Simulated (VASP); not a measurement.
Given:

```
InPd
1.0
    3.27155     0.00000     0.00000
    0.00000     3.27155     0.00000
    0.00000     0.00000     3.27155
In Pd
1 1
Direct
  0.50000   0.50000   0.50000
  0.00000   0.00000   0.00000
```

All values below come from r2SCAN meta-GGA, VASP's PBE PAW potentials (set 64) (plane waves; VASP). Run with 480 eV cut-off, 10×10×10 Γ-centred mesh, first-order Methfessel-Paxton smearing of 0.10 eV, potentials In_d Pd.

Each row applies one change to this cell, which was relaxed at other settings and keeps the small stress of the first row; at a fixed cut-off the stress holds a Pulay part, so it need not integrate to ΔE exactly. Stress is in GPa, positive when the cell is compressed.

| change | ΔE (meV/atom) | σxx | σyy | σzz | largest shear component, with its sign (GPa) | largest force (eV/Å) |
|---|---|---|---|---|---|---|
| none | 0.0 | 0.26 | 0.26 | 0.26 | 0.00 | 0.000 |
| atom 2 (Pd) moved by -0.150 Å along x | 22.6 | 0.76 | 1.76 | 1.76 | 0.00 | 0.603 |
| biaxial strain of +1.0 % in the xz plane | 1.9 | -2.15 | -2.37 | -2.15 | 0.00 | 0.000 |
| isotropic strain of -4.0 % | 129.8 | 23.02 | 23.02 | 23.02 | 0.00 | 0.000 |
| uniaxial strain of +0.5 % along y | -0.1 | -0.44 | -0.15 | -0.44 | 0.00 | 0.000 |
| uniaxial strain of -0.5 % along z | 0.3 | 1.06 | 1.06 | 0.81 | 0.00 | 0.000 |
| uniaxial strain of -1.0 % along y | 0.8 | 1.74 | 1.43 | 1.74 | 0.00 | 0.000 |
| atom 2 (Pd) moved by -0.075 Å along z | 5.7 | 0.69 | 0.69 | 0.43 | 0.00 | 0.302 |

Failed runs are left out, and for metals the shear rows, which the mesh's noise covers. The same noise spoils the difference between the stresses along and across the strain in the uniaxial and biaxial rows: it doesn't grow in proportion to the strain, and its sign would make the cubic cell unstable to tetragonal strain. Don't take C11 - C12 from these rows; that needs a denser k-mesh, converged together with the smearing.

The compound is PdIn in the CsCl type structure. The electron count is odd and the run is not spin-polarised, which forces a metal.
